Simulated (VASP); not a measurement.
Level of theory: PBE GGA, VASP's PBE PAW potentials (set 64) (plane waves; VASP).

VASP input:

File POSCAR:
```
InAs
1
    0.0000000000     3.0310584055     3.0310584055
    3.0929167403     0.0000000000     3.0310584055
    3.0929167403     3.0310584055     0.0000000000
In As
1 1
Direct
  0.0000000000   0.0000000000   0.0000000000
  0.2500000000   0.2500000000   0.2500000000
```

### INCAR
```
# general
SYSTEM  = InAs
PREC    = Accurate
ENCUT   = 480   # plane-wave cut-off (eV)
LREAL   = .False.
LASPH   = .True.   # aspherical one-centre terms

# electronic loop
EDIFF   = 1E-7   # SCF stop (eV)
NELM    = 100
ALGO    = Normal   # blocked Davidson
LMAXMIX = 4   # l cut-off of mixed one-centre charges

# smearing
ISMEAR  = 1
SIGMA   = 0.1   # width (eV)

# functional
GGA     = PE   # PBE

# ions
IBRION  = 2   # conjugate gradients
NSW     = 30
ISIF    = 2
EDIFFG  = -0.01   # ionic stop

# output
LWAVE   = .False.
LCHARG  = .False.
```

File KPOINTS:
```
Automatic mesh
0
Gamma
10 10 10
0 0 0
```

POTCAR, in this order: In_d As (PBE.64 set). Program: vasp_std.

The run wrote:

**OUTCAR**
```
 ion  position               nearest neighbor table
   1  0.000  0.000  0.000-   2 2.64   2 2.64   2 2.64   2 2.64
   2  0.250  0.250  0.250-   1 2.64   1 2.64   1 2.64   1 2.64
  LATTYP: Found a body centered tetragonal cell.
 ALAT       =     4.2865639054
 C/A-ratio  =     1.4430750636
 Subroutine PRICEL returns:
 Original cell was already a primitive cell.
 Subroutine GETGRP returns: Found  8 space group operations
The static configuration has the point symmetry D_2d.
The dynamic configuration has the point symmetry D_2d.
 Subroutine INISYM returns: Found  8 space group operations
 Subroutine IBZKPT returns following result:
 Found    102 irreducible k-points:

 Following reciprocal coordinates:
            Coordinates               Weight
  0.000000  0.000000  0.000000      1.000000
  0.100000  0.000000  0.000000      8.000000
  0.200000  0.000000  0.000000      8.000000
  0.300000 -0.000000 -0.000000      8.000000
  0.400000 -0.000000 -0.000000      8.000000
  0.500000 -0.000000 -0.000000      4.000000
  0.100000  0.100000  0.000000      4.000000
  0.200000  0.100000  0.000000     16.000000
...
```

### OSZICAR
```
       N       E                     dE             d eps       ncg     rms          rms(c)
DAV:   1     0.110814980589E+03    0.11081E+03   -0.80988E+03  2657   0.140E+03
DAV:   2     0.154416487392E+00   -0.11066E+03   -0.10759E+03  2752   0.316E+02
DAV:   3    -0.775619454466E+01   -0.79106E+01   -0.78613E+01  3522   0.891E+01
DAV:   4    -0.795997251609E+01   -0.20378E+00   -0.20369E+00  3003   0.165E+01
DAV:   5    -0.796786030988E+01   -0.78878E-02   -0.78875E-02  3921   0.278E+00    0.434E+00
DAV:   6    -0.772110742420E+01    0.24675E+00   -0.44889E-01  3871   0.123E+01    0.244E+00
DAV:   7    -0.769909187201E+01    0.22016E-01   -0.13823E-01  3756   0.355E+00    0.706E-01
DAV:   8    -0.770006686605E+01   -0.97499E-03   -0.13283E-02  3182   0.167E+00    0.198E-01
DAV:   9    -0.770072838290E+01   -0.66152E-03   -0.12891E-03  3242   0.449E-01    0.117E-01
DAV:  10    -0.770084654590E+01   -0.11816E-03   -0.18178E-04  3702   0.181E-01    0.796E-02
DAV:  11    -0.770088743470E+01   -0.40889E-04   -0.15477E-04  2767   0.141E-01    0.677E-02
DAV:  12    -0.770089003873E+01   -0.26040E-05   -0.12802E-05  2887   0.293E-02    0.162E-02
DAV:  13    -0.770089030971E+01   -0.27097E-06   -0.22585E-06  3297   0.972E-03    0.914E-03
DAV:  14    -0.770089045832E+01   -0.14861E-06   -0.17216E-07  2775   0.438E-03    0.355E-03
DAV:  15    -0.770089066483E+01   -0.20651E-06   -0.33581E-08  1681   0.241E-03    0.658E-04
DAV:  16    -0.770089071369E+01   -0.48867E-07   -0.73187E-09  1456   0.926E-04
   1 F= -.77008907E+01 E0= -.77009540E+01  d E =-.770089E+01
```

**OUTCAR**
```
------------------------ aborting loop because EDIFF is reached ----------------------------------------
  FORCE on cell =-STRESS in cart. coord.  units (eV):
  Direction    XX          YY          ZZ          XY          YZ          ZX
  --------------------------------------------------------------------------------------
  Total        0.6360396      0.8747263      0.8747263      0.0000000      0.0000000      0.0000000
  in kB       17.9311398     24.6601613     24.6601613      0.0000000      0.0000000      0.0000000
  external PRESSURE =      22.4171541 kB  Pullay stress =       0.0000000 kB
  volume of cell :       56.83
      direct lattice vectors                 reciprocal lattice vectors
     0.000000000  3.031058406  3.031058406    -0.161659702  0.164958880  0.164958880
     3.092916740  0.000000000  3.031058406     0.161659702 -0.164958880  0.164958880
     3.092916740  3.031058406  0.000000000     0.161659702  0.164958880 -0.164958880
  FREE ENERGIE OF THE ION-ELECTRON SYSTEM (eV)
  ---------------------------------------------------
  free  energy   TOTEN  =        -7.7008907137 eV

  energy  without entropy=       -7.7010805769  energy(sigma->0) =       -7.70095400

 reached required accuracy - stopping structural energy minimisation
```
(Selected blocks of OUTCAR.)

File OUTCAR:
```
 val. band max:        4.1652828349   @ k =   0.0000   0.0000   0.0000

 cond. band min:       4.2636945843   @ k =   0.0000   0.0000   0.0000


 Fermi energy:         4.2343970988

 k-point     1 :       0.0000    0.0000    0.0000
  band No.  band energies     occupation
      1     -10.1110      2.00000
      2     -10.1038      2.00000
      3     -10.1038      2.00000
      4      -9.9933      2.00000
      5      -9.9901      2.00000
      6      -7.4535      2.00000
      7       3.8923      2.00001
      8       4.1653      1.91349
      9       4.2637      0.52694
     10       4.2637      0.52693
     11       8.1150      0.00000
     12       8.1150      0.00000
     13       8.1559      0.00000

 k-point     2 :       0.1000    0.0000    0.0000
  band No.  band energies     occupation
      1     -10.1184      2.00000
      2     -10.1044      2.00000
      3     -10.1003      2.00000
      4      -9.9935      2.00000
      5      -9.9901      2.00000
      6      -7.3547      2.00000
      7       2.6845      2.00000
      8       4.0719      2.04380
      9       4.1455      2.01896
     10       5.0948     -0.00000
     11       8.1656      0.00000
     12       8.2998      0.00000
     13       8.3359      0.00000

 k-point     3 :       0.2000    0.0000    0.0000
  band No.  band energies     occupation
      1     -10.1468      2.00000
      2     -10.0964      2.00000
      3     -10.0919      2.00000
      4      -9.9935      2.00000
      5      -9.9892      2.00000
      6      -7.0742      2.00000
      7       1.2607      2.00000
      8       3.7869      2.00000
      9       3.8787      2.00001
     10       5.4341     -0.00000
     11       8.6300      0.00000
     12       8.6837      0.00000
     13       8.8190      0.00000

 k-point     4 :       0.3000   -0.0000   -0.0000
  band No.  band energies     occupation
      1     -10.1805      2.00000
      2     -10.0874      2.00000
      3     -10.0830      2.00000
...
```

Unless said otherwise, spin-orbit coupling is left out, though it shifts the bands of the heavy elements here.

The compound is InAs in the zinc blende structure. This cell was strained or had an atom moved on purpose.
